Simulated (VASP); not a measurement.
SnSe (space group Cmcm): computed properties

Level of theory: SCAN meta-GGA, VASP's PBE PAW potentials (set 64) (plane waves; VASP).

| Item | Value |
|---|---|
| space group | Cmcm (63) |
| cell | a = 4.267 Å, b = 11.898 Å, c = 4.241 Å, α = β = γ = 90.00° |
| volume per atom | 26.92 Å³/atom |
| band gap (over mesh and band path) | 0.41 eV |
| smallest direct gap (over mesh and band path) | 0.58 eV |
| density | 6.10 g/cm³ |

```
SnSe
1.0
    2.13362    -5.94887     0.00000
    2.13362     5.94887     0.00000
    0.00000     0.00000     4.24111
Sn Se
2 2
Direct
  0.87414   0.12586   0.25000
  0.12586   0.87414   0.75000
  0.64666   0.35334   0.25000
  0.35334   0.64666   0.75000
```

Unless said otherwise, spin-orbit coupling is left out, though it shifts the bands of the heavy elements here.

The structure comes from a measured SnSe entry (Cmcm) of the Crystallography Open Database, whose conditions weren't checked. It was relaxed first. Symmetry was kept, so distortions that lower it aren't found.
